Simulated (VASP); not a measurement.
Tl (relaxed from the beta-Sn structure, space group I4_1/amd): computed properties

These are PBEsol GGA, VASP's PBE PAW potentials (set 64) (plane waves; VASP) values and carry that method's errors.

```
Item                                                                            Result
----------------------------------  --------------------------------------------------
space group                                                             I4_1/amd (141)
cell                                a = b = 6.1092 Å, c = 3.2253 Å, α = β = γ = 90.00°
volume per atom                                                          30.09 Å³/atom
band gap (over mesh and band path)            none (metal, semimetal or under 0.01 eV)
band gap with spin-orbit coupling                                      none (metallic)
density                                                                    11.28 g/cm³
optical Γ-point spectrum                                             10i, 82 (×2) cm⁻¹
C11                                                                           57.3 GPa
C12                                                                           12.1 GPa
C13                                                                           27.9 GPa
C33                                                                           42.9 GPa
C44                                                                           -6.4 GPa
C66                                                                          -20.8 GPa
```

```xyz
2
Lattice="-3.0546 3.0546 1.6127 3.0546 -3.0546 1.6127 3.0546 3.0546 -1.6127" Properties=species:S:1:pos:R:3 pbc="T T T"
Tl     0.0000     3.0546     0.8063
Tl     0.0000     0.0000     0.0000
```

Finite-difference elastic constants of metals are sensitive to mesh and smearing; shear constants can be off by tens of GPa. Unless said otherwise, spin-orbit coupling is left out, though it shifts the bands of the heavy elements here.

The structure was generated: Tl was put into the beta-Sn type (I4_1/amd), which need not be its known phase. It was relaxed first. Symmetry was kept, so distortions that lower it aren't found. The imaginary Γ-point mode (marked i) and the negative C44 and C66 point to such distortions: as computed, the structure isn't a stable minimum. C11 and C12 are clamped-ion values: they leave out the atoms' shift along the imaginary mode, which couples to the strain that makes a and b unequal.
